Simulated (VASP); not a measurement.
# TlSnF3 (Pm-3m) in VASP: a series of runs, part 2 of 2

VASP 6.6.1.

## (4) Single point, PBE

This run uses another cell than the first one, of 20.13 Å³/atom.

INCAR reads:

```
SYSTEM = TlSnF3
PREC     = Accurate       ! precision mode
ENCUT    = 600            ! plane-wave cutoff, eV
EDIFF    = 1E-6           ! SCF threshold, eV
ISMEAR   = 0              ! smearing method
SIGMA    = 0.01           ! smearing width, eV
LREAL    = .False.        ! projectors in reciprocal space
LASPH    = .True.         ! aspherical terms in the spheres
NELM     = 120            ! most SCF steps
ALGO     = Normal         ! electronic algorithm
ISIF     = 2              ! what is computed and relaxed
LWAVE    = .False.        ! write WAVECAR
LCHARG   = .False.        ! write CHGCAR
GGA      = PE             ! functional
NBANDS   = 32             ! bands
GGA_COMPAT= .False.
```

KPOINTS reads:

```
regular mesh
0
Gamma
  6 6 6
  0 0 0
```

POSCAR reads:

```
TlSnF3
1.0
    4.6512858281      0.0000000000      0.0000000000
    0.0000000000      4.6512858281      0.0000000000
    0.0000000000      0.0000000000      4.6512858281
Tl Sn F
1 1 3
Direct
    0.0000000000      0.0000000000      0.0000000000
    0.5000000000      0.5000000000      0.5000000000
    0.5000000000      0.5000000000      0.0000000000
    0.5000000000      0.0000000000      0.5000000000
    0.0000000000      0.5000000000      0.5000000000
```

Potentials or basis: VASP PAW PBE potentials, release 64 (Tl_d, Sn_d, F).

Started as:

```console
cat potpaw_PBE.64/Tl_d/POTCAR potpaw_PBE.64/Sn_d/POTCAR potpaw_PBE.64/F/POTCAR > POTCAR
mpirun -np 1 vasp_std > vasp.out
```

OUTCAR:

```text
SYSTEM = TlSnF3
   PREC = Accurate
   ENCUT = 600
   EDIFF = 1E-6
   ISMEAR = 0
   LREAL = .False.
   LASPH = .True.
   NELM = 120
   ISIF = 2
   GGA = PE

 ion  position               nearest neighbor table
   1  0.000  0.000  0.000-
   2  0.500  0.500  0.500-   3 2.33   4 2.33   5 2.33   3 2.33   4 2.33   5 2.33
   3  0.500  0.500  0.000-   2 2.33   2 2.33
   4  0.500  0.000  0.500-   2 2.33   2 2.33
   5  0.000  0.500  0.500-   2 2.33   2 2.33

  LATTYP: Found a simple cubic cell.
[... 895 lines left out ...]
  --------------------------------------------------------------------------------------
  -------------------------------------------------------------------------------------
  Total        1.4317831      1.4317831      1.4317831     -0.0000000     -0.0000000      0.0000000
  in kB       22.7965290     22.7965290     22.7965290     -0.0000000     -0.0000000      0.0000000
  external PRESSURE =      22.7965290 kB  Pullay stress =       0.0000000 kB

 VOLUME and BASIS-vectors are now :
 -----------------------------------------------------------------------------
  energy-cutoff  :      600.00
  volume of cell :      100.63
      direct lattice vectors                 reciprocal lattice vectors
     4.651285828  0.000000000  0.000000000     0.214994313  0.000000000  0.000000000
     0.000000000  4.651285828  0.000000000     0.000000000  0.214994313  0.000000000
     0.000000000  0.000000000  4.651285828     0.000000000  0.000000000  0.214994313

 POSITION                                       TOTAL-FORCE (eV/Angst)
 -----------------------------------------------------------------------------------
      0.00000      0.00000      0.00000         0.000000      0.000000      0.000000
      2.32564      2.32564      2.32564         0.000000      0.000000      0.000000
      2.32564      2.32564      0.00000         0.000000      0.000000      0.000000
      2.32564      0.00000      2.32564         0.000000      0.000000      0.000000
      0.00000      2.32564      2.32564         0.000000      0.000000      0.000000
 -----------------------------------------------------------------------------------
    total drift:                               -0.000000      0.000000     -0.000000

  FREE ENERGIE OF THE ION-ELECTRON SYSTEM (eV)
  ---------------------------------------------------
  free  energy   TOTEN  =       -21.5299703700 eV

  energy  without entropy=      -21.5299703700  energy(sigma->0) =      -21.52997037
```

OSZICAR:

```text
N       E                     dE             d eps       ncg     rms          rms(c)
DAV:   1     0.529543104763E+03    0.52954E+03   -0.26242E+04  1376   0.199E+03
DAV:   2     0.437242444203E+02   -0.48582E+03   -0.45406E+03  1408   0.568E+02
DAV:   3    -0.222366406652E+02   -0.65961E+02   -0.64337E+02  1520   0.166E+02
DAV:   4    -0.245774142204E+02   -0.23408E+01   -0.23390E+01  1392   0.345E+01
DAV:   5    -0.246332579256E+02   -0.55844E-01   -0.55842E-01  1808   0.550E+00    0.983E+00
DAV:   6    -0.216553504313E+02    0.29779E+01   -0.10320E+01  1712   0.234E+01    0.382E+00
DAV:   7    -0.215845342383E+02    0.70816E-01   -0.64854E-01  1384   0.478E+00    0.196E+00
DAV:   8    -0.215283996819E+02    0.56135E-01   -0.13422E-01  1408   0.307E+00    0.346E-01
DAV:   9    -0.215289259744E+02   -0.52629E-03   -0.20063E-02  1640   0.870E-01    0.160E-01
DAV:  10    -0.215299410520E+02   -0.10151E-02   -0.16132E-03  1520   0.325E-01    0.591E-02
DAV:  11    -0.215299650304E+02   -0.23978E-04   -0.18294E-04  1464   0.897E-02    0.280E-02
DAV:  12    -0.215299701684E+02   -0.51380E-05   -0.80283E-05  1488   0.584E-02    0.953E-03
DAV:  13    -0.215299703700E+02   -0.20163E-06   -0.56419E-06  1456   0.215E-02
   1 F= -.21529970E+02 E0= -.21529970E+02  d E =-.220609-115
```

Wall time 60 s (1 thread of Intel Xeon 8481C, shared host); peak memory 0.28 GiB.

What came out:

- Free energy: -21.5300 eV
- Pressure: 2.3 GPa
- Band gap on the k mesh: 0.45 eV (least direct gap 1.63 eV)

Levels at points of the mesh, in eV from the valence-band top:
```
           k point  band 22  band 23  band 24  band 25  band 26  band 27
(0.00, 0.00, 0.00)    -5.42    -5.42    -4.87     2.75     2.75     2.75
(0.50, 0.00, 0.00)    -5.40    -4.66    -2.75     0.94     2.73     2.73
(0.50, 0.50, 0.00)    -5.08    -4.75    -1.22     0.45     0.45     2.63
(0.50, 0.50, 0.50)    -5.09    -5.09     0.00     1.87     1.87     1.87
```

Caveat: spin-orbit coupling is left out, which moves the levels of the heavy elements. A k mesh can miss the band edges.

## (5) Overview

```csv
level,cell,k mesh,cutoff (eV),gap on the mesh (eV),pressure (GPa)
r2SCAN,"a = 4.697 Å, 5 atoms",4 × 4 × 4,660,0.71,-1.3
r2SCAN,"a = 4.651 Å, 5 atoms",4 × 4 × 4,660,0.52,0.1
PBE,"a = 4.651 Å, 5 atoms",6 × 6 × 6,600,0.45,2.3
```

Alike in all rows: task single point; potentials or basis VASP PAW PBE potentials, release 64 (Tl_d, Sn_d, F); no spin polarisation; smearing gaussian 0.01 eV.

Caveats: spin-orbit coupling is left out, which moves the levels of the heavy elements; the PAW data sets were made with another functional, which shifts forces and pressure a little (at least some runs).

Absolute energies hang on the potentials; compare differences alone.
